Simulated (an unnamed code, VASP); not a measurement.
# SnS2 in two plane-wave programs, part 3 of 3

Aim: how closely do two programs agree when they are given the same cell, functional and k mesh? The cell is taken from a series of runs on this material, whose earlier steps may have relaxed, scaled, displaced or heated it; both programs get it as it stands.

VASP 6.6.1 and the unnamed code.

So far: unnamed code: zone-centre phonons, PBE, pair 1; VASP: zone-centre phonons, PBE, pair 1; Differences; VASP: zone-centre phonons, PBE, pair 2; the unnamed code: zone-centre phonons, PBE, pair 2; Comparison.

## Step 8: VASP: zone-centre phonons, PBE, pair 3

Level of this step: PBE; plane waves and PAW (Sn_d, S) (VASP).

Second derivatives magnify differences that forces hide, and they need a tight electronic threshold.

INCAR reads:

```
SYSTEM = SnS2
PREC = Accurate
ENCUT = 500
EDIFF = 1E-08
NELM = 120
ISMEAR = 0
SIGMA = 0.01
LREAL = .FALSE.
ALGO = Normal
GGA = PE
NBANDS = 19
LORBIT = 11
LWAVE = .FALSE.
LCHARG = .FALSE.
ISIF = 2
IBRION = 8
LASPH = .TRUE.
GGA_COMPAT = .FALSE.
EFERMI = MIDGAP
NELMDL = -8
KPAR = 2
```

POSCAR reads:

```
SnS2
1.0
    3.8125200000      0.0000000000      0.0000000000
   -1.9062600000      3.2055720120      0.0000000000
    0.0000000000      0.0000000000     29.5040000000
Sn S
1 2
Direct
    0.0000000000      0.0000000000      0.3389370933
    0.3330958493      0.6661916987      0.3883988164
    0.6669041506      0.3338083013      0.2894753702
```

KPOINTS reads:

```
Automatic mesh
0
Gamma
9 9 1
0 0 0
```

Potentials, in the order of the species: Sn_d and S (PBE family, release 64).

The run is started by

```sh
mpirun -np 2 vasp_std
```

Numbers of over 12 decimals in the logs are rounded to 6 here.

Output:

```text
[... set-up lines as in an earlier step ...]
 entering main loop
       N       E                     dE             d eps       ncg     rms          rms(c)
DAV:   1     0.180023313636E+03    0.18002E+03   -0.10359E+04  1150   0.997E+02
DAV:   2     0.105261023616E+02   -0.16950E+03   -0.16555E+03  1274   0.218E+02
DAV:   3    -0.129713770333E+02   -0.23497E+02   -0.23424E+02  1202   0.924E+01
DAV:   4    -0.137137629133E+02   -0.74239E+00   -0.74132E+00  1392   0.198E+01
[...]
DAV:  28    -0.131910451489E+02   -0.31061E-07    0.63284E-11  1036   0.506E-05    0.716E-06
DAV:  29    -0.131910451595E+02   -0.10578E-07    0.21693E-10   960   0.356E-05    0.590E-06
DAV:  30    -0.131910451617E+02   -0.22324E-08    0.30092E-10   903   0.179E-05
   1 F= -.13191045E+02 E0= -.13191045E+02  d E =0.000000E+00
 Linear response reoptimize wavefunctions to high precision
DAV:   1    -0.131910451622E+02   -0.48158E-09    0.30011E-10   857   0.117E-05
DAV:   2    -0.131910451623E+02   -0.52751E-10    0.29764E-10   676   0.516E-06
 Linear response DOF=           6
 Linear response progress:
[...]
RMM:  14    -0.101941126487E+00    0.14817E-07    0.10374E-07  1916   0.472E-05    0.372E-06
RMM:  15    -0.101941121678E+00    0.48097E-08    0.12374E-07  2001   0.369E-05    0.872E-07
RMM:  16    -0.101941117832E+00    0.38457E-08    0.56390E-08  1944   0.323E-05    0.451E-07
 first order change of Fermi-energy  -0.29561E+00
 force on displaced ion       2 direction 2 :   0.000  -3.534  -0.286
 Linear response progress:
  Degree of freedom:   6/  6
       N       E                     dE             d eps       ncg     rms          rms(c)
RMM:   1    -0.141602514436E+00   -0.14160E+00    0.24423E-03  2217   0.191E+00
RMM:   2    -0.138591019113E+00    0.30115E-02   -0.32318E-03  1818   0.341E-01    0.170E-01
RMM:   3    -0.138415992573E+00    0.17503E-03   -0.35489E-04  1874   0.113E-01    0.701E-02
RMM:   4    -0.138410181851E+00    0.58107E-05   -0.88856E-05  1926   0.536E-02    0.339E-02
[...]
RMM:  17    -0.138413072879E+00   -0.25179E-07   -0.84477E-09  1885   0.553E-05    0.338E-06
RMM:  18    -0.138413081082E+00   -0.82022E-08    0.16538E-07  1945   0.403E-05    0.167E-06
RMM:  19    -0.138413076225E+00    0.48568E-08    0.21438E-08  1852   0.339E-05    0.726E-07
 first order change of Fermi-energy  -0.89091E-01
 force on displaced ion       2 direction 3 :  -0.000  -0.293  -9.074
 Linear response finished
```

From OUTCAR (step 8):

```text
  Total       -1.4512097     -0.4335332     -0.0377196      0.0000000     -0.0051952      0.0000000
  in kB       -6.4482546     -1.9263463     -0.1676018      0.0000000     -0.0230840      0.0000000
  external PRESSURE =      -2.8474009 kB  Pullay stress =       0.0000000 kB

 POSITION                                       TOTAL-FORCE (eV/Angst)
 -----------------------------------------------------------------------------------
      0.00000      0.00000     10.00000         0.000000      0.000000      0.000000
     -0.00000      2.13553     11.45932         0.000000     -0.001784     -0.004758
      1.90626      1.07005      8.54068         0.000000      0.001784      0.004758
 -----------------------------------------------------------------------------------
    total drift:                                0.000000     -0.000001      0.000051

[... 1 part as in an earlier step ...]

[... 1 further part left out ...]
```

## Step 9: unnamed code: zone-centre phonons, PBE, pair 3

The same cell, functional and mesh now go to the unnamed code, which takes its cutoff from its data sets.

The cell is taken from a series of runs on this material, whose earlier steps may have relaxed, scaled, displaced or heated it; both programs get it as it stands.

input.yaml reads:

```yaml
crystal:
  lattice:
    - [3.81252, 0.0, 0.0]
    - [-1.90626, 3.205572012, 0.0]
    - [0.0, 0.0, 29.504]
  atoms:
    - { symbol: Sn, position: [0.0, 0.0, 0.3389370933] }
    - { symbol: S, position: [0.3330958494, 0.6661916987, 0.3883988164] }
    - { symbol: S, position: [0.6669041506, 0.3338083013, 0.2894753702] }
  periodic: [true, true, false]
kpoints:
  mp_grid: { grid: [9, 9, 1] }
hamiltonian:
  xc: pbe
  pseudopotentials: { kind: paw, paw: { folder: soft_1 } }
scf:
  occupations: { method: fixed }
output:
  eigenvalues: true
phonons:
  method: dfpt
```

The run is started by

```sh
dft run input.yaml --threads 4 --pin off --max-ram 16384MiB --backend cpu --events-out ev --progress --plain --runs-dir out
```

Output:

```text
[...]
Crystal: 3 atoms, lattice volume = 360.577 Å³
Basis set: ecut = 420 eV, 7063 PW (Γ), exchange–correlation on 54×54×400 points (8 copies of the dense FFT grid, shifted against one another)
Bands: 17, of which v1, the nominal top of the filled ones, is band 13 counted from 1 (12 counted from 0)
Symmetry: 4 space group operations
[...]
k-point 2: bands = [... 9 lower, -8.4282, -8.2374, -7.3208, -7.0167, -4.3627, -2.2961, -0.8611, -0.7399]
  k-point 24: bands = [... 9 lower, -9.6590, -8.7284, -7.7451, -7.0024, -4.1390, -1.0931, -0.4357, -0.1953]
[...]
ASR residual: 6.748e-5 → 0.000e0 eV/Å²; symmetrization residual: 6.180e-6 eV/Å²
[...]
ASR residual per site (eV/Å²): 6.75e-5 1.58e-5 1.45e-5
  Γ frequencies (cm⁻¹): 0.00 0.00 0.00 176.51 183.37 188.59 196.23 285.95 333.23
[...]
[key lines of the parts left out:]
SCF converged after 11 iterations
Free energy (F): -7829.534191 eV
Fermi energy:    -6.906854 eV
```

Run time: 37 s. Hardware: 4 threads of Arm Neoverse V2, shared host; peak memory 1 GiB.

## Step 10: Side by side

Both answers:

| quantity | unnamed code | VASP | difference |
| --- | --- | --- | --- |
| optical mode 1 (cm⁻¹) | 176.5 | 174.8 | +0.97 % |
| optical mode 2 (cm⁻¹) | 183.4 | 182.3 | +0.60 % |
| optical mode 3 (cm⁻¹) | 188.6 | 187.3 | +0.71 % |
| optical mode 4 (cm⁻¹) | 196.2 | 194.6 | +0.83 % |
| optical mode 5 (cm⁻¹) | 285.9 | 286.2 | -0.08 % |
| optical mode 6 (cm⁻¹) | 333.2 | 333.8 | -0.18 % |

Modes are paired by rising frequency, not by their patterns, so a pair may set unlike modes beside each other; they are those without the splitting of longitudinal modes. Where the cell holds vacuum, a pressure given here is an average over it and none of the material.

## Step 11: Results

| Quantity | Value |
| --- | --- |
| r.m.s. difference of the optical zone-centre modes, each program's sorted by frequency (zone-centre phonons, PBE, pair 1) | 1.2 cm⁻¹ |
| difference in optical mode 1 (zone-centre phonons, PBE, pair 1) | +0.9 % |
| r.m.s. difference of the optical zone-centre modes, each program's sorted by frequency (zone-centre phonons, PBE, pair 2) | 1.3 cm⁻¹ |
| difference in optical mode 1 (zone-centre phonons, PBE, pair 2) | +1.0 % |
| r.m.s. difference of the optical zone-centre modes, each program's sorted by frequency (zone-centre phonons, PBE, pair 3) | 1.2 cm⁻¹ |
| difference in optical mode 1 (zone-centre phonons, PBE, pair 3) | +1.0 % |

In words: The r.m.s. difference of the optical zone-centre modes, each program's sorted by frequency is 1.2 cm⁻¹ (zone-centre phonons, PBE, pair 1). Among the rows given in per cent, the largest difference of the zone-centre phonons, PBE, pair 1 pair is in optical mode 1, +0.9 %. Among the rows given in per cent, the largest difference of the zone-centre phonons, PBE, pair 2 pair is in optical mode 1, +1.0 %. Among the rows given in per cent, the largest difference of the zone-centre phonons, PBE, pair 3 pair is in optical mode 1, +1.0 %. 1 further pair of this series is not shown here. Such differences can come from data sets, numerical settings and the points named under the comparisons, not from the functional's error against experiment.

[Lines on the potential files, build, host, timing and source positions are cut from VASP's logs without a mark.]

[Logs are printed without paths, hosts, clocks, repeated set-up lines and the standing remarks that a program may print on its own settings, such as how far it seeks lower states.]

[Hosts, paths, dates, database ids (printed as entryN), source tags and the programs' standing remarks are cut or masked in the printed files.]

[VASP runs that did not converge can be left out without a line of their own.]
